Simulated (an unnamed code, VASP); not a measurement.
## InS: VASP beside the unnamed code

One calculation is typed for both programs; each brings its own data sets. How far apart do they land? The cell is taken from a series of runs on this material, whose earlier steps may have relaxed, scaled, displaced or heated it; both programs get it as it stands.

Calculated with the unnamed code; plane waves, with VASP 6.6.1 beside it; PBEsol.

## (1) Set-up

The cell holds 4 atoms: 2 In and 2 S. Cell: a = 3.767 Å, b = 3.825 Å, c = 33.700 Å, α = 90.0°, β = 90.0°, γ = 119.5°. Vacuum lies along c.

Structure file:

```cif
data_structure
_symmetry_space_group_name_H-M 'P 1'
_symmetry_Int_Tables_number 1
_cell_length_a 3.7673
_cell_length_b 3.8251
_cell_length_c 33.7000
_cell_angle_alpha 90.000
_cell_angle_beta 90.000
_cell_angle_gamma 119.501
_cell_volume 422.67
loop_
_atom_site_label
_atom_site_type_symbol
_atom_site_fract_x
_atom_site_fract_y
_atom_site_fract_z
_atom_site_occupancy
In1 In 0.33462 0.66924 0.36758 1
In2 In 0.33462 0.66924 0.28523 1
S3 S 0.66538 0.33076 0.40349 1
S4 S 0.66538 0.33076 0.24933 1
```

## (2) the unnamed code: zone-centre phonons, PBEsol, pair 1

The unnamed code runs on its PAW soft_1 files.

Second derivatives magnify differences that forces hide, and they need a tight electronic threshold.

Input file input.yaml:

```yaml
crystal:
  lattice:
    - [3.7673171476, 0.0, 0.0]
    - [-1.8836585738, 3.3291758713, 0.0]
    - [0.0, 0.0, 33.7]
  atoms:
    - { symbol: In, position: [0.3346200659, 0.6692401318, 0.3675846507] }
    - { symbol: In, position: [0.3346200659, 0.6692401318, 0.2852343404] }
    - { symbol: S, position: [0.6653799341, 0.3307598682, 0.4034909079] }
    - { symbol: S, position: [0.6653799341, 0.3307598682, 0.2493280832] }
  periodic: [true, true, false]
kpoints:
  mp_grid: { grid: [9, 9, 1] }
hamiltonian:
  xc: pbesol
  pseudopotentials: { kind: paw, paw: { folder: soft_1 }, xc_functional: pbe }
scf:
  occupations: { method: fixed }
output:
  eigenvalues: true
phonons:
  method: dfpt
```

Started as:

```sh
dft run input.yaml --threads 4 --pin off --max-ram 16384MiB --backend cpu --events-out ev --progress --plain --runs-dir out
```

Numbers of over 12 decimals in the logs are rounded to 6 here.

What it wrote:

```text
Warning: crystal.symmetry: narrowed to the stabiliser of the run's FFT grids — unitary ops 4 → 2. A phonons.method: dfpt run fills in the rows of the dynamical matrix that it does not solve by its symmetry operations, which is exact only for operations that map its FFT grids onto themselves: filled in by any other, the frequencies could depend on the order in which like atoms are typed, or, by more than the grids' own error, on where the crystal sits among the grids' points. Excluded: 2 operations. The run can therefore solve more perturbations, solve them on more k-points, or both, and cost more. [rest of the remark cut]
Engine: dft, aarch64-unknown-linux-gnu
Pseudopotentials: kind: paw
Pseudopotential: In, paw, valence charge 13, recommended cutoff 420 eV (normal), soft_1/In.paw
Pseudopotential: S, paw, valence charge 6, recommended cutoff 420 eV (normal), soft_1/S.paw
Functional definition: PBEsol
  exchange = pbesol_x
  correlation = pbesol_c
Crystal: 4 atoms, lattice volume = 422.667 Å³
Basis set: ecut = 420 eV, 8269 PW (Γ), exchange–correlation on 54×54×480 points (8 copies of the dense FFT grid, shifted against one another)
Bands: 23, of which v1, the nominal top of the filled ones, is band 19 counted from 1 (18 counted from 0)
Symmetry: 4 space group operations
k-points: 25 of 81 (irreducible under 2 space group operations, time reversal used)
Non-local potential: In, projectors of the file, l = 0: 2, l = 1: 2, l = 2: 2, l = 3: 1
Non-local potential: S, projectors of the file, l = 0: 2, l = 1: 2, l = 2: 1
PAW form: soft (Blöchl's): semilocal exchange-correlation on the pseudo side does not see the compensation charge
PAW frozen core: In, regenerated for the run's functional, and the local potential with it (the file was generated under x = pbe(κ = 0.804, μ = 0.219515), c = pbe(β = 0.066725))
PAW frozen core: S, regenerated for the run's functional, and the local potential with it (the file was generated under x = pbe(κ = 0.804, μ = 0.219515), c = pbe(β = 0.066725))
PAW one-centre angular grid: In, 590 points (default); XC on 64 Gauss nodes
PAW one-centre angular grid: S, 110 points (default); XC on 64 Gauss nodes
Initial density: superposition of atomic densities (neutral atoms: chi_scale 0, normalization atom)
Initial wavefunctions: pseudopotential atomic-orbital guess
Functional: x = pbesol(κ = 0.804, μ = 0.123457), c = pbesol(β = 0.046)
SCF iter   1: F=—  HF=-12823.528091 eV  |F-HF|=—  |Δ(HF+E_count)|=         —  Δρ=1.80e-2  dr2=2.72e0  ethr=3.10e-3  ⟨swp⟩=7.2  Hψ=3278  notcnv=0  defer=48
preconditioner: auto → Resta (q_TF=auto, 1.826 Å⁻¹)  ε∞=1.7  [insulator: Δε(μ)=2.189 eV  Ē_g=13.088 eV  n_scr=18 (ndim 8)  ℏωp=11.1 eV  f_vac=0.729  ε∞_Penn≈1.7  vacuum switching on, ρ_ref=1.2e-2 e/Å³]
SCF iter   2: F=—  HF=-12822.924096 eV  |F-HF|=—  |Δ(HF+E_count)|=   6.04e-1  Δρ=9.38e-3  dr2=8.02e-1  ethr=3.10e-3  ⟨swp⟩=5.0  Hψ=1743  notcnv=0  defer=50
SCF iter   3: F=—  HF=-12822.808311 eV  |F-HF|=—  |Δ(HF+E_count)|=   1.16e-1  Δρ=4.83e-3  dr2=1.21e-1  ethr=2.11e-3  ⟨swp⟩=4.6  Hψ=1323  notcnv=0  defer=50
SCF iter   4: F=—  HF=-12822.793961 eV  |F-HF|=—  |Δ(HF+E_count)|=   1.44e-2  Δρ=1.96e-3  dr2=1.48e-2  ethr=3.19e-4  ⟨swp⟩=3.4  Hψ=1135  notcnv=0  defer=50
SCF iter   5: F=—  HF=-12822.792709 eV  |F-HF|=—  |Δ(HF+E_count)|=   1.25e-3  Δρ=3.45e-4  dr2=5.62e-4  ethr=3.89e-5  ⟨swp⟩=3.5  Hψ=1166  notcnv=0  defer=50
SCF iter   6: F=—  HF=-12822.792766 eV  |F-HF|=—  |Δ(HF+E_count)|=   5.71e-5  Δρ=6.41e-5  dr2=1.28e-5  ethr=1.48e-6  ⟨swp⟩=3.3  Hψ=1533  notcnv=0  defer=50
SCF iter   7: F=—  HF=-12822.792779 eV  |F-HF|=—  |Δ(HF+E_count)|=   1.27e-5  Δρ=1.57e-5  dr2=2.22e-6  ethr=3.38e-8  ⟨swp⟩=3.4  Hψ=1170  notcnv=0  defer=50
SCF iter   8: F=—  HF=-12822.792812 eV  |F-HF|=—  |Δ(HF+E_count)|=   3.34e-5  Δρ=5.12e-6  dr2=2.04e-7  ethr=5.85e-9  ⟨swp⟩=3.1  Hψ=1101  notcnv=0  defer=50
SCF iter   9: F=—  HF=-12822.792812 eV  |F-HF|=—  |Δ(HF+E_count)|=   3.20e-8  Δρ=9.11e-7  dr2=7.21e-9  ethr=5.37e-10  ⟨swp⟩=2.9  Hψ=1231  notcnv=0  defer=50
SCF iter  10: F=-12822.792812 eV  HF=-12822.792812 eV  |F-HF|=9.82e-11  |Δ(HF+E_count)|=   1.61e-9  Δρ=1.01e-7  dr2=3.28e-11  ethr=1.00e-12  ⟨swp⟩=21.3  Hψ=7911  notcnv=0
SCF 1 converged in 10 iterations: F = -12822.792812 eV  dr2 = 3.28e-11
  greatest PAW one-centre occupation: 0.982 electrons in one spin orbital (limit 2), on the In atom at site 1 (counted from 0), in its partial waves of l = 2
DFPT response loops at Γ: preconditioner auto → none (the input reference at scf.mixing.eps_inf says where Resta's filter doesn't serve); β = 0.50; Broyden in place of MSR1
SCF converged after 10 iterations
Free energy (F): -12822.792812 eV
Harris-Foulkes:  -12822.792812 eV  (|F-HF|=9.82e-11)
Internal energy: -12822.792812 eV  (E = F + TS)
E sigma→0 (E₀):  -12822.792812 eV
Fermi energy:    -6.464354 eV
--- Per-component energies (eV) ---
  E_band       = -596.762802
  E_kinetic    = 648.394999
  E_local      = -67308.894138  (includes V_loc(G=0)·N_el)
  E_nonlocal   = 726.901286
  E_hartree    = 33127.532447
  E_xc         = -458.314953
  E_vxc        = -343.009571  (∫ρ·V_xc dr)
  E_paw        = -9461.491820  (= ΣΔE_a)
  E_vpaw       = -575.220135  (= ΣTr[D̂ρ^β])
  E_aug_tail   = 0.000282  (compensation charges beyond the density's cutoff)
  E_ewald      = 29902.483380
  E_core_change = 0.595706  (= ΣΔE_core)
  E_smearing   = -0.000000  (= −TS)
  E_closure    = -0.000000  (closes the sum)
  Σ components = -12822.792812   (vs F -12822.792812, Δ=0.00e0)
--- Band table (eV; the first three rows and the last of 25) ---
  k-point 0: bands = [... 15 lower, -7.0368, -6.9774, -6.9176, -6.5801, -4.4215, -3.0264, -0.7099, -0.5600]
  k-point 1: bands = [... 15 lower, -7.6369, -7.1191, -7.0439, -6.5192, -3.9043, -2.4164, -1.4310, -0.4502]
  k-point 2: bands = [... 15 lower, -8.3179, -7.4478, -7.3387, -6.5048, -3.2924, -2.8070, -1.2314, -1.0742]
  k-point 24: bands = [... 15 lower, -8.8725, -8.6568, -8.0813, -6.7765, -3.2780, -2.9060, -1.9546, -0.9505]
--- Phonons (Γ-DFPT): 12 representative perturbations + reference, on 25 of 81 k-points (Σ response iterations 44) ---
  ASR residual: 1.039e-4 → 0.000e0 eV/Å²; symmetrization residual: 4.391e-6 eV/Å²
  The last average, over the group as it would stand without the narrowing to the FFT grids, took up to 2.063e-6 eV/Å² of the zone centre's force constants
  ASR residual per site (eV/Å²): 2.91e-5 3.17e-5 1.04e-4 9.48e-5
  Γ frequencies (cm⁻¹): 0.00 0.00 0.00 41.91 42.46 135.41 252.78 253.06 254.83 255.19 288.39 296.26
  non-analytic LO–TO correction: not included (Born effective charges unavailable; polar crystals: no LO–TO splitting at Γ)
```

The job ended after 95 s (4 threads of Arm Neoverse V1, shared host; peak memory 1.4 GiB).

Reading the cycles: dr2 is the Hartree energy of the density residual (eV), the measure of convergence; HF is the Harris–Foulkes estimate of the energy, which meets the free energy F at convergence.

(Continued in part 2 of 3.)

[Lines on the potential files, build, host, timing and source positions are cut from VASP's logs without a mark.]

[Logs are printed without paths, hosts, clocks, repeated set-up lines and the standing remarks that a program may print on its own settings, such as how far it seeks lower states.]

[Hosts, paths, dates, database ids (printed as entryN), source tags and the programs' standing remarks are cut or masked in the printed files.]

[VASP runs that did not converge can be left out without a line of their own.]
